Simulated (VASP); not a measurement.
# Be2Au (Fm-3m) in VASP: a series of runs

Runs on Be2Au. Level: PBE. Tasks: single point, relaxation of cell and atoms.

All numbers are computed with VASP 6.6.1; they aren't measurements. Logs are shortened: lines on timing, memory, paths and dates and some standing lists are left out, and cuts for length are marked.

## Step 1: The cell of the first run

Symmetry: Fm-3m, No. 225, cubic system. Conventional cell: a = 5.478 Å, b = 5.478 Å, c = 5.478 Å, α = 90.00°, β = 90.00°, γ = 90.00°. Be (site symmetry -43m) has 4 Au at 2.37 Å as nearest neighbours. Around Au (site symmetry m-3m) lie 8 Be at 2.37 Å.

The cell was built by a generator and needn't be a form met in nature.

## Step 2: Single point, PBE (species swapped into the EuF2 type (Fm-3m, No. 225))

INCAR

```
SYSTEM = Be2Au
PREC = Accurate
ENCUT = 520
EDIFF = 1E-6
ISMEAR = 0
SIGMA = 0.1
LREAL = .FALSE.
LASPH = .TRUE.
NELM = 100
ALGO = Fast
ISIF = 2
LWAVE = .FALSE.
LCHARG = .FALSE.
GGA = PE
NBANDS = 14
```

KPOINTS

```
regular mesh
0
G
  14 14 14
  0 0 0
```

POSCAR

```
Be2Au
1.0
    0.0000000000      2.7388380784      2.7388380784
    2.7388380784      0.0000000000      2.7388380784
    2.7388380784      2.7388380784      0.0000000000
Be Au
2 1
Direct
    0.2500000000      0.2500000000      0.2500000000
    0.7500000000      0.7500000000      0.7500000000
    0.0000000000      0.0000000000      0.0000000000
```

Potentials or basis: VASP PAW PBE potentials, release 64 (Be, Au).

Launch:

```
> cat potpaw_PBE.64/Be/POTCAR potpaw_PBE.64/Au/POTCAR > POTCAR
> mpirun -np 1 vasp_std > vasp.out
```

OUTCAR:

```text
SYSTEM = Be2Au
   PREC = Accurate
   ENCUT = 520
   EDIFF = 1E-6
   ISMEAR = 0
   LREAL = .FALSE.
   LASPH = .TRUE.
   NELM = 100
   ISIF = 2
   GGA = PE

 ion  position               nearest neighbor table
   1  0.250  0.250  0.250-   3 2.37   3 2.37   3 2.37   3 2.37
   2  0.750  0.750  0.750-   3 2.37   3 2.37   3 2.37   3 2.37
   3  0.000  0.000  0.000-   2 2.37   2 2.37   2 2.37   1 2.37   2 2.37   1 2.37   1 2.37   1 2.37

  LATTYP: Found a face centered cubic cell.
 ALAT       =     5.4776761568

  Lattice vectors:

 A1 = (   0.0000000000,   2.7388380784,   2.7388380784)
 A2 = (   2.7388380784,   0.0000000000,   2.7388380784)
 A3 = (   2.7388380784,   2.7388380784,   0.0000000000)

Analysis of symmetry for initial positions (statically):
=====================================================================
 Subroutine PRICEL returns:
 Original cell was already a primitive cell.

 Routine SETGRP: Setting up the symmetry group for a
 face centered cubic supercell.

 Subroutine GETGRP returns: Found 48 space group operations
 (whereof 48 operations were pure point group operations)
 out of a pool of 48 trial point group operations.

The static configuration has the point symmetry O_h .

Analysis of symmetry for dynamics (positions and initial velocities):
=====================================================================
 Subroutine PRICEL returns:
 Original cell was already a primitive cell.

 Routine SETGRP: Setting up the symmetry group for a
 face centered cubic supercell.

 Subroutine GETGRP returns: Found 48 space group operations
 (whereof 48 operations were pure point group operations)
 out of a pool of 48 trial point group operations.

The dynamic configuration has the point symmetry O_h .

 Subroutine INISYM returns: Found 48 space group operations
 (whereof 48 operations are pure point group operations),
 and found     1 'primitive' translations

----------------------------------------------------------------------------------------

                                     Primitive cell

  volume of cell :      41.0893

  direct lattice vectors                    reciprocal lattice vectors
     0.000000000  2.738838078  2.738838078    -0.182559168  0.182559168  0.182559168
     2.738838078  0.000000000  2.738838078     0.182559168 -0.182559168  0.182559168
     2.738838078  2.738838078  0.000000000     0.182559168  0.182559168 -0.182559168

  length of vectors
     3.873301956  3.873301956  3.873301956     0.316201754  0.316201754  0.316201754

  position of ions in fractional coordinates (direct lattice)
     0.250000000  0.250000000  0.250000000
     0.750000000  0.750000000  0.750000000
     0.000000000  0.000000000  0.000000000

  ion indices of the primitive-cell ions
   primitive index   ion index
                 1           1
                 2           2
                 3           3

----------------------------------------------------------------------------------------

 KPOINTS: regular mesh

Automatic generation of k-mesh.
 Grid dimensions read from file:
 generate k-points for:   14   14   14

 Generating k-lattice:

  Cartesian coordinates                     Fractional coordinates (reciprocal lattice)
    -0.013039941  0.013039941  0.013039941     0.071428571  0.000000000  0.000000000
     0.013039941 -0.013039941  0.013039941     0.000000000  0.071428571  0.000000000
     0.013039941  0.013039941 -0.013039941     0.000000000  0.000000000  0.071428571

  Length of vectors
     0.022585840  0.022585840  0.022585840

  Shift w.r.t. Gamma in fractional coordinates (k-lattice)
     0.000000000  0.000000000  0.000000000

 Subroutine IBZKPT returns following result:
 ===========================================

 Found    104 irreducible k-points:

 Following reciprocal coordinates:
            Coordinates               Weight
  0.000000  0.000000  0.000000      1.000000
  0.071429  0.000000  0.000000      8.000000
  0.142857  0.000000  0.000000      8.000000
  0.214286  0.000000  0.000000      8.000000
  0.285714  0.000000  0.000000      8.000000
  0.357143  0.000000  0.000000      8.000000
[... 16 lines left out ...]
  0.214286  0.142857  0.000000     24.000000
  0.285714  0.142857  0.000000     24.000000
 [... further k-points ...]
   k-points           NKPTS =    104   k-points in BZ     NKDIM =    104   number of bands    NBANDS=     14
   number of dos      NEDOS =    301   number of ions     NIONS =      3
   total plane-waves  NPLWV =  27000
   dimension x,y,z NGX =    30 NGY =   30 NGZ =   30
   dimension x,y,z NGXF=    60 NGYF=   60 NGZF=   60
   ions per type =               2   1
   NGX,Y,Z   is equivalent  to a cutoff of  12.88, 12.88, 12.88 a.u.
   NGXF,Y,Z  is equivalent  to a cutoff of  25.75, 25.75, 25.75 a.u.
 SYSTEM =  Be2Au
   PREC   = accura    normal or accurate (medium, high low for compatibility)
   ISTART =      0    job   : 0-new  1-cont  2-samecut
   ICHARG =      2    charge: 1-file 2-atom 10-const
   ISPIN  =      1    spin polarized calculation?
   LNONCOLLINEAR =      F non collinear calculations
   LSORBIT =      F    spin-orbit coupling
   LASPH  =      T    aspherical Exc in radial PAW
   ENCUT  =  520.0 eV  38.22 Ry    6.18 a.u.   7.20  7.20  7.20*2*pi/ulx,y,z
   NELM   =    100;   NELMIN=  2; NELMDL= -5     # of ELM steps
   EDIFF  = 0.1E-05   stopping-criterion for ELM
   LREAL  =      F    real-space projection
   EDIFFG = 0.1E-04   stopping-criterion for IOM
   NSW    =      0    number of steps for IOM
   IBRION =     -1    ionic relax: 0-MD 1-quasi-New 2-CG
   NFREE  =      0    steps in history (QN), initial steepest desc. (CG)
   ISIF   =      2    stress and relaxation
   ISYM   =      2    0-nonsym 1-usesym 2-fastsym
   POTIM  = 0.5000    time-step for ionic-motion
   TEBEG  =    0.0;   TEEND  =   0.0 temperature during run
   PSTRESS=    0.0 pullay stress
   NELECT =      15.0000    total number of electrons
   NUPDOWN=      -1.0000    fix difference up-down
   EMIN   =  10.00;   EMAX   =-10.00  energy-range for DOS
   EFERMI =   0.00;   METHOD = LEGACY
   ISMEAR =     0;   SIGMA  =   0.10  broadening in eV -4-tet -1-fermi 0-gaus
   EFERMI_NEDOS =   21; number of points for ismear=-14 and -15
   IALGO  =     68    algorithm
   IMIX   =      4    mixing-type and parameters
     AMIX     =   0.40;   BMIX     =  1.00
     AMIX_MAG =   1.60;   BMIX_MAG =  1.00
  volume/ion in A,a.u.               =      13.70        92.43
  Fermi-wavevector in a.u.,A,eV,Ry     =   1.170026  2.211029 18.625847  1.368961
  Thomas-Fermi vector in A             =   2.306491
   LORBIT       =      0    0 simple, 1 ext, 2 COOP (PROOUT), +10 PAW based schemes
   GGA     = PE    functional components
   LHFCALC =     F    Hartree Fock is set to
   AEXX    =    0.0000 exact exchange contribution
   IVDW    =     0    specifies the selected vdW correction
   LEPSILON=     F    determine dielectric tensor
   LRPA    =     F    only Hartree local field effects (RPA)
 non-spin polarized calculation
 RMM-DIIS sequential band-by-band and
 Gauss-broadening in eV      SIGMA  =   0.10
  energy-cutoff  :      520.00
  volume of cell :       41.09
 maximum number of plane-waves:      1123
 NGX is ok and might be reduce to    30
   NGX = 15   NGY = 15   NGZ = 15

 number of electron      15.0000000 magnetization

 Free energy of the ion-electron system (eV)
  ---------------------------------------------------
  ext. energy  EPLUGINS =         0.00000000
  ---------------------------------------------------
  free energy    TOTEN  =       -10.44716894 eV

  energy without entropy =      -10.44190585  energy(sigma->0) =      -10.44453740

 E-fermi :   6.0582     XC(G=0): -10.5455

 val. band max:        6.0281024060   @ k =   0.2857   0.0714   0.0000
 cond. band min:       6.0587696187   @ k =  -0.4286   0.2143   0.0000
 fundamental gap:      0.0306672127
 Fermi energy:         6.0581569682

 k-point     1 :       0.0000    0.0000    0.0000
  band No.  band energies     occupation
      1      -3.3225      2.00000
      2      -0.2815      2.00000
      3      -0.2815      2.00000
      4      -0.2815      2.00000
      5       1.0440      2.00000
      6       1.0440      2.00000
      7      12.0769      0.00000
      8      12.0769      0.00000
      9      12.0769      0.00000
     10      12.4326      0.00000
     11      12.4326      0.00000
     12      12.4326      0.00000
     13      12.4755      0.00000
     14      13.6411      0.00000

 k-point     2 :       0.0714    0.0000    0.0000
  band No.  band energies     occupation
      1      -3.2482      2.00000
      2      -0.2846      2.00000
      3      -0.2559      2.00000
      4      -0.2559      2.00000
      5       1.0358      2.00000
      6       1.0358      2.00000
      7      10.6584      0.00000
      8      11.5138      0.00000
      9      11.5138      0.00000
     10      12.5369      0.00000
     11      12.7061      0.00000
     12      12.7061      0.00000
     13      13.0091      0.00000
     14      13.9347      0.00000

 k-point     3 :       0.1429    0.0000    0.0000
  band No.  band energies     occupation
      1      -3.0295      2.00000
      2      -0.2875      2.00000
      3      -0.1863      2.00000
      4      -0.1863      2.00000
      5       1.0190      2.00000
      6       1.0190      2.00000
      7       8.8901      0.00000
      8      10.7518      0.00000
      9      10.7518      0.00000
     10      12.6527      0.00000
     11      12.7307      0.00000
     12      12.7307      0.00000
     13      13.0818      0.00000
     14      14.7144      0.00000

 k-point     4 :       0.2143    0.0000    0.0000
  band No.  band energies     occupation
      1      -2.6827      2.00000
      2      -0.2688      2.00000
      3      -0.0946      2.00000
      4      -0.0946      2.00000
      5       1.0136      2.00000
      6       1.0136      2.00000
      7       7.1456      0.00000
      8      10.0008      0.00000
      9      10.0008      0.00000
     10      12.6044      0.00000
     11      12.6240      0.00000
     12      12.6240      0.00000
     13      13.3095      0.00000
     14      15.2637      0.00000

 k-point     5 :       0.2857    0.0000    0.0000
  band No.  band energies     occupation
      1      -2.2500      2.00000
      2      -0.1805      2.00000
      3      -0.0119      2.00000
      4      -0.0119      2.00000
      5       1.0426      2.00000
      6       1.0426      2.00000
      7       5.5037      2.00000
      8       9.3163      0.00000
      9       9.3163      0.00000
     10      12.4635      0.00000
     11      12.5040      0.00000
[... 276 lines left out ...]
 k-point    22 :       0.1429    0.1429    0.0000
  band No.  band energies     occupation
      1      -2.9302      2.00000
      2      -0.3332      2.00000
      3      -0.1246      2.00000
      4      -0.1246      2.00000
      5       0.9020      2.00000
      6       1.1052      2.00000
      7       9.3958      0.00000
      8       9.3958      0.00000
      9      10.3184      0.00000
     10      11.7216      0.00000
     11      12.7713      0.00000
     12      13.3279      0.00000
     13      13.5393      0.00000
     14      13.5393      0.00000

 k-point    23 :       0.2143    0.1429    0.0000
  band No.  band energies     occupation
      1      -2.6702      2.00000
      2      -0.3491      2.00000
      3      -0.0337      2.00000
      4      -0.0335      2.00000
      5       0.8487      2.00000
      6       1.1317      2.00000
      7       8.1013      0.00000
      8       8.7446      0.00000
      9       9.7598      0.00000
     10      11.7483      0.00000
     11      12.7224      0.00000
     12      13.5536      0.00000
     13      13.6889      0.00000
     14      13.8221      0.00000

 k-point    24 :       0.2857    0.1429    0.0000
  band No.  band energies     occupation
      1      -2.2927      2.00000
      2      -0.3370      2.00000
      3       0.0617      2.00000
      4       0.0641      2.00000
      5       0.8459      2.00000
      6       1.1629      2.00000
      7       6.5071      0.00000
      8       8.1887      0.00000
      9       9.1489      0.00000
     10      11.7432      0.00000
     11      13.1213      0.00000
     12      13.6588      0.00000
     13      13.7206      0.00000
     14      14.1540      0.00000

 [... further k-points ...]

------------------------ aborting loop because EDIFF is reached ----------------------------------------

  FORCE on cell =-STRESS in cart. coord.  units (eV):
  Direction    XX          YY          ZZ          XY          YZ          ZX
  --------------------------------------------------------------------------------------
  -------------------------------------------------------------------------------------
  Total       -0.0558535     -0.0558535     -0.0558535      0.0000000      0.0000000      0.0000000
  in kB       -2.1778715     -2.1778715     -2.1778715      0.0000000      0.0000000      0.0000000
  external PRESSURE =      -2.1778715 kB  Pullay stress =       0.0000000 kB

 VOLUME and BASIS-vectors are now :
 -----------------------------------------------------------------------------
  energy-cutoff  :      520.00
  volume of cell :       41.09
      direct lattice vectors                 reciprocal lattice vectors
     0.000000000  2.738838078  2.738838078    -0.182559168  0.182559168  0.182559168
     2.738838078  0.000000000  2.738838078     0.182559168 -0.182559168  0.182559168
     2.738838078  2.738838078  0.000000000     0.182559168  0.182559168 -0.182559168

 POSITION                                       TOTAL-FORCE (eV/Angst)
 -----------------------------------------------------------------------------------
      1.36942      1.36942      1.36942         0.000000      0.000000      0.000000
      4.10826      4.10826      4.10826        -0.000000     -0.000000     -0.000000
      0.00000      0.00000      0.00000         0.000000     -0.000000      0.000000
 -----------------------------------------------------------------------------------
    total drift:                                0.000000     -0.000000     -0.000000

  FREE ENERGIE OF THE ION-ELECTRON SYSTEM (eV)
  ---------------------------------------------------
  free  energy   TOTEN  =       -10.4471689403 eV

  energy  without entropy=      -10.4419058508  energy(sigma->0) =      -10.44453740
```

Wall time 30 s (1 thread of Intel Xeon 6975P-C (Granite Rapids), shared host); peak memory 0.2 GiB.

Results:

- Free energy: -10.4472 eV
- Pressure: -0.2 GPa
- Band gap on the k mesh: none (metal or under the smearing width)

Spin-orbit coupling is left out, which matters for the levels of Au.

## Step 3: Relaxation of cell and atoms, PBE (species swapped into the EuF2 type (Fm-3m, No. 225))

INCAR

```
SYSTEM = Be2Au
PREC = Accurate
ENCUT = 600
EDIFF = 1E-6
ISMEAR = 0
SIGMA = 0.1
LREAL = .False.
LASPH = .True.
NELM = 100
ALGO = Normal
ISIF = 3
LWAVE = .False.
LCHARG = .False.
GGA = PE
IBRION = 2
NSW = 100
EDIFFG = -0.01
```

KPOINTS

```
regular mesh
0
Gamma
  14 14 14
  0 0 0
```

POSCAR

```
Be2Au
1.0
    0.0000000000      2.7372995831      2.7372995831
    2.7372995831      0.0000000000      2.7372995831
    2.7372995831      2.7372995831      0.0000000000
Be Au
2 1
Direct
    0.2500000000      0.2500000000      0.2500000000
    0.7500000000      0.7500000000      0.7500000000
    0.0000000000      0.0000000000      0.0000000000
```

Potentials or basis: VASP PAW PBE potentials, release 64 (Be, Au).

Launch:

```
> cat potpaw_PBE.64/Be/POTCAR potpaw_PBE.64/Au/POTCAR > POTCAR
> mpirun -np 1 vasp_std > vasp.out
```

Run time: 17 s. Hardware: 1 thread of Intel Xeon 6975P-C (Granite Rapids), shared host; peak memory 0.22 GiB.

It converged, with:

- Free energy: -10.4471 eV
- Pressure after relaxing: 0.1 GPa
- Band gap on the k mesh: none (metal or under the smearing width)

Final structure:
```
CELL_PARAMETERS angstrom
0.00000 2.73730 2.73730
2.73730 0.00000 2.73730
2.73730 2.73730 0.00000
ATOMIC_POSITIONS crystal
Be 0.25000 0.25000 0.25000
Be 0.75000 0.75000 0.75000
Au 0.00000 0.00000 0.00000
```

Levels at points of the mesh, in eV from the Fermi level:
```csv
k point,band 5,band 6,band 7,band 8,band 9,band 10
"(0.00, 0.00, 0.00)",-5.02,-5.02,6.03,6.03,6.03,6.38
"(0.50, 0.00, 0.00)",-4.85,-4.72,-4.36,2.20,2.20,6.17
"(0.50, 0.50, 0.00)",-4.68,-3.78,-3.65,-0.90,-0.90,5.46
```

Caveat: the relaxation stopped at its first step, so nothing moved. The run has no spin-orbit coupling, so splittings on Au are missing.

## Step 4: Single point, PBE (species swapped into the EuF2 type (Fm-3m, No. 225))

INCAR

```
PREC = Accurate ; ENCUT = 520
EDIFF = 1E-7 ; ISMEAR = 0
SIGMA = 0.1 ; LREAL = False
LASPH = True ; NELM = 100
ALGO = Normal ; ISIF = 2
LWAVE = False ; LCHARG = True
GGA = PE ; LELF = True
LVHAR = True ; NBANDS = 14
```

KPOINTS

```
regular mesh
0
Gamma
  6 6 6
```

POSCAR

```
Be2Au
1.0
    0.0000000000      2.5037959100      2.5037959100
    2.5037959100      0.0000000000      2.5037959100
    2.5037959100      2.5037959100      0.0000000000
Be Au
2 1
Direct
    0.2500000000      0.2500000000      0.2500000000
    0.7500000000      0.7500000000      0.7500000000
    0.0000000000      0.0000000000      0.0000000000
```

Launch:

```
> cat potpaw_PBE.64/Be/POTCAR potpaw_PBE.64/Au/POTCAR > POTCAR
> mpirun -np 1 vasp_std > vasp.out
```

It took 4.8 s on 1 thread of Intel Xeon 6975P-C (Granite Rapids), shared host; peak memory 0.15 GiB.

Results (log left out):

```yaml
Free_energy: -9.2373 eV
Pressure: 51.3 GPa
Band_gap_on_the_k_mesh: none (metal or under the smearing width)
```

Levels at points of the mesh, in eV from the Fermi level:
| k point | band 5 | band 6 | band 7 | band 8 | band 9 | band 10 |
| --- | --- | --- | --- | --- | --- | --- |
| (0.00, 0.00, 0.00) | -6.02 | -6.02 | 7.64 | 7.64 | 7.64 | 7.76 |
| (0.50, 0.00, 0.00) | -5.71 | -5.71 | -4.92 | 2.33 | 2.33 | 7.06 |
| (0.50, 0.50, 0.00) | -5.45 | -4.33 | -3.94 | -1.52 | -1.52 | 6.57 |

Caveat: the k mesh is coarse (spacing up to 0.36 Å⁻¹), so the values aren't converged; the pressure on the cell as given is tens of GPa. Spin-orbit coupling is left out, which matters for the levels of Au.

## Step 5: The runs side by side

```tsv
task	cell	k mesh	cutoff (eV)	mesh quality	gap on the mesh (eV)	pressure (GPa)
single point	species swapped into the EuF2 type (Fm-3m, No. 225)	14 × 14 × 14	520	not flagged	none	-0.2
relaxation of cell and atoms	relaxed from: species swapped into the EuF2 type (Fm-3m, No. 225)	14 × 14 × 14	600	not flagged	none	0.1
single point	species swapped into the EuF2 type (Fm-3m, No. 225)	6 × 6 × 6	520	coarse	none	51.3
```

Alike in all rows: level PBE; potentials or basis VASP PAW PBE potentials, release 64 (Be, Au); no spin polarisation; smearing gaussian 0.1 eV.

Caveats: some runs use coarse meshes; the relaxation stopped at its first step, so nothing moved (some runs); the pressure on the cell as given is tens of GPa (some runs).

Total energies depend on the potentials used, so only differences within one code and one set of settings carry meaning.
